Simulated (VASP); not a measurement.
These are PBE GGA with D3 dispersion (zero damping), VASP's PBE PAW potentials (set 64) (plane waves; VASP) values and carry that method's errors.

Input for VASP

File KPOINTS:
```
Automatic mesh
0
gamma
  15 15 15
0 0 0
```

File POSCAR:
```
TiN
3.0389430
  0.0000000000   0.7071067886   0.7071067886
  0.7071067886   0.0000000000   0.7071067886
  0.7071067886   0.7071067886   0.0000000000
Ti N
1 1
Direct
  0.0000000000   1.0000000000   1.0000000000
  0.5000000000   0.5000000000   0.5000000000
```

INCAR:
```
LREAL = .FALSE.
LCHARG = .FALSE.
EDIFF = 1E-7   ! SCF stop (eV)
PREC = Accurate
SYSTEM = TiN
ISMEAR = 1   ! Methfessel-Paxton
GGA = PE   ! PBE
ENCUT = 520   ! plane-wave cut-off (eV)
LMAXMIX = 4   ! l cut-off of mixed one-centre charges
ALGO = Normal   ! blocked Davidson
LWAVE = .FALSE.
LASPH = .TRUE.   ! aspherical one-centre terms
NELM = 100
SIGMA = 0.1
IVDW = 11   ! D3, zero damping
ISIF = 2   ! forces and stress, cell fixed
```

POTCAR, in this order: Ti_sv N (PBE.64 set). Program: vasp_std.

What VASP printed:

OUTCAR:
```
 ion  position               nearest neighbor table
   1  0.000  0.000  0.000-   2 2.15   2 2.15   2 2.15   2 2.15   2 2.15   2 2.15
   2  0.500  0.500  0.500-   1 2.15   1 2.15   1 2.15   1 2.15   1 2.15   1 2.15
  LATTYP: Found a face centered cubic cell.
 ALAT       =     4.2977144508
 Subroutine PRICEL returns:
 Original cell was already a primitive cell.
 Subroutine GETGRP returns: Found 48 space group operations
The static configuration has the point symmetry O_h .
The dynamic configuration has the point symmetry O_h .
 Subroutine INISYM returns: Found 48 space group operations
 Subroutine IBZKPT returns following result:
 Found    120 irreducible k-points:

 Following reciprocal coordinates:
            Coordinates               Weight
  0.000000  0.000000  0.000000      1.000000
  0.066667  0.000000  0.000000      8.000000
  0.133333  0.000000  0.000000      8.000000
  0.200000  0.000000  0.000000      8.000000
  0.266667  0.000000  0.000000      8.000000
  0.333333  0.000000  0.000000      8.000000
  0.400000  0.000000  0.000000      8.000000
  0.466667  0.000000  0.000000      8.000000
  0.066667  0.066667  0.000000      6.000000
  0.133333  0.066667  0.000000     24.000000
  0.200000  0.066667  0.000000     24.000000
  0.266667  0.066667  0.000000     24.000000
  0.333333  0.066667  0.000000     24.000000
  0.400000  0.066667  0.000000     24.000000
  0.466667  0.066667  0.000000     24.000000
 -0.466667  0.066667  0.000000     24.000000
 -0.400000  0.066667  0.000000     24.000000
 -0.333333  0.066667  0.000000     24.000000
 -0.266667  0.066667  0.000000     24.000000
 -0.200000  0.066667  0.000000     24.000000
 -0.133333  0.066667  0.000000     24.000000
 -0.066667  0.066667  0.000000     12.000000
  0.133333  0.133333  0.000000      6.000000
  0.200000  0.133333  0.000000     24.000000
  0.266667  0.133333  0.000000     24.000000
  0.333333  0.133333  0.000000     24.000000
  0.400000  0.133333  0.000000     24.000000
  0.466667  0.133333  0.000000     24.000000
 -0.466667  0.133333  0.000000     24.000000
 -0.400000  0.133333  0.000000     24.000000
 -0.333333  0.133333  0.000000     24.000000
 -0.266667  0.133333  0.000000     24.000000
 -0.200000  0.133333  0.000000     24.000000
 -0.133333  0.133333  0.000000     12.000000
  0.200000  0.200000  0.000000      6.000000
  0.266667  0.200000  0.000000     24.000000
  0.333333  0.200000  0.000000     24.000000
  0.400000  0.200000  0.000000     24.000000
  0.466667  0.200000  0.000000     24.000000
 -0.466667  0.200000  0.000000     24.000000
   k-points           NKPTS =    120   k-points in BZ     NKDIM =    120   number of bands    NBANDS=     12
   number of dos      NEDOS =    301   number of ions     NIONS =      2
   total plane-waves  NPLWV =  13824
   dimension x,y,z NGX =    24 NGY =   24 NGZ =   24
   dimension x,y,z NGXF=    48 NGYF=   48 NGZF=   48
   ions per type =               1   1
   PREC   = accura    normal or accurate (medium, high low for compatibility)
   ISTART =      0    job   : 0-new  1-cont  2-samecut
   ICHARG =      2    charge: 1-file 2-atom 10-const
   ISPIN  =      1    spin polarized calculation?
   LNONCOLLINEAR =      F non collinear calculations
   LSORBIT =      F    spin-orbit coupling
   INIWAV =      1    electr: 0-lowe 1-rand  2-diag
   ENCUT  =  520.0 eV  38.22 Ry    6.18 a.u.   5.65  5.65  5.65*2*pi/ulx,y,z
   NELM   =    100;   NELMIN=  2; NELMDL= -5     # of ELM steps
   EDIFF  = 0.1E-06   stopping-criterion for ELM
   LREAL  =      F    real-space projection
   NLSPLINE    = F    spline interpolate recip. space projectors
   LMAXMIX     =    4 max onsite mixed and CHGCAR
...
```

### OSZICAR
```
       N       E                     dE             d eps       ncg     rms          rms(c)
DAV:   1     0.143771360783E+03    0.14377E+03   -0.88929E+03  2888   0.165E+03
DAV:   2    -0.116389747087E+02   -0.15541E+03   -0.14905E+03  3044   0.420E+02
DAV:   3    -0.241693700416E+02   -0.12530E+02   -0.12239E+02  3512   0.118E+02
DAV:   4    -0.248268764325E+02   -0.65751E+00   -0.65316E+00  4040   0.252E+01
DAV:   5    -0.248447313680E+02   -0.17855E-01   -0.17854E-01  3696   0.372E+00    0.176E+01
DAV:   6    -0.199915752312E+02    0.48532E+01   -0.33074E+01  3548   0.704E+01    0.669E+00
DAV:   7    -0.196610260258E+02    0.33055E+00   -0.38185E+00  3528   0.243E+01    0.451E+00
DAV:   8    -0.197204327049E+02   -0.59407E-01   -0.11814E+00  3200   0.154E+01    0.329E+00
DAV:   9    -0.196255818443E+02    0.94851E-01   -0.25358E-01  3172   0.747E+00    0.112E+00
DAV:  10    -0.196203300070E+02    0.52518E-02   -0.81319E-02  3248   0.414E+00    0.512E-01
DAV:  11    -0.196189356984E+02    0.13943E-02   -0.74896E-03  3324   0.115E+00    0.141E-01
DAV:  12    -0.196188348733E+02    0.10083E-03   -0.11338E-03  4008   0.519E-01    0.417E-02
DAV:  13    -0.196188235657E+02    0.11308E-04   -0.17307E-04  3804   0.188E-01    0.168E-02
DAV:  14    -0.196188222443E+02    0.13214E-05   -0.10704E-05  3268   0.433E-02    0.259E-03
DAV:  15    -0.196188221561E+02    0.88235E-07   -0.99556E-07  3816   0.113E-02
   1 F= -.20268160E+02 E0= -.20268290E+02  d E =0.388915E-03
```

### OUTCAR
```
------------------------ aborting loop because EDIFF is reached ----------------------------------------
 Edisp (eV)   -0.64934
  FORCE on cell =-STRESS in cart. coord.  units (eV):
  Direction    XX          YY          ZZ          XY          YZ          ZX
  --------------------------------------------------------------------------------------
  Total      -1.88825    -1.88825    -1.88825     0.00000     0.00000    -0.00000
  in kB    -152.44612  -152.44612  -152.44612     0.00000     0.00000    -0.00000
  external pressure =     -152.45 kB  Pullay stress =        0.00 kB
  volume of cell :       19.85
      direct lattice vectors                 reciprocal lattice vectors
     0.000000000  2.148857225  2.148857225    -0.232681815  0.232681815  0.232681815
     2.148857225  0.000000000  2.148857225     0.232681815 -0.232681815  0.232681815
     2.148857225  2.148857225  0.000000000     0.232681815  0.232681815 -0.232681815
 POSITION                                       TOTAL-FORCE (eV/Angst)
 -----------------------------------------------------------------------------------
      0.00000      0.00000      0.00000        -0.000000     -0.000000      0.000000
      2.14886      2.14886      2.14886         0.000000      0.000000     -0.000000
 -----------------------------------------------------------------------------------
    total drift:                                0.000000     -0.000000     -0.000000
  FREE ENERGIE OF THE ION-ELECTRON SYSTEM (eV)
  ---------------------------------------------------
  free  energy   TOTEN  =       -20.2681598993 eV

  energy  without entropy=      -20.2685488142  energy(sigma->0) =      -20.26828954
```
(Selected blocks of OUTCAR.)

The compound is TiN in the rock salt structure. This cell is one point of a volume scan, at 1.06 of the reference volume. The electron count is odd and the run is not spin-polarised, which forces a metal.
